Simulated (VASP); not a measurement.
A 63-atom supercell of C (diamond) holds Mg on the C site with a neighbouring C vacancy in charge state +1. It is relaxed twice, with the total moment held at 1 and at 3 μB. All values below come from HSE06 screened hybrid, VASP's PBE PAW potentials (set 64) (plane waves; VASP). Numerical set-up: PREC = Normal, LREAL = Auto, ISYM = 0, NELECT = 249.0, EDIFF = 1E-5, 400 eV cut-off, 1×1×1 Γ-centred mesh, Gaussian smearing of 0.050 eV, potentials C Mg.

The cell is charged, with a uniform compensating background. The supercell is sampled at Γ alone, which is coarse: total energies, pressure and levels can be off, energies of defects by several tenths of an eV.

Q: Which spin state lies lower, and by how much?

A: The state with 1 μB lies lower, by 0.31 eV.

The cell is a supercell with a defect, built from C (diamond). Both moments share the same cubic cell, and the atoms' positions come from PBE relaxations, one for each moment. The HSE06 energies are single points on these structures, with forces of up to 0.45 eV/Å left.
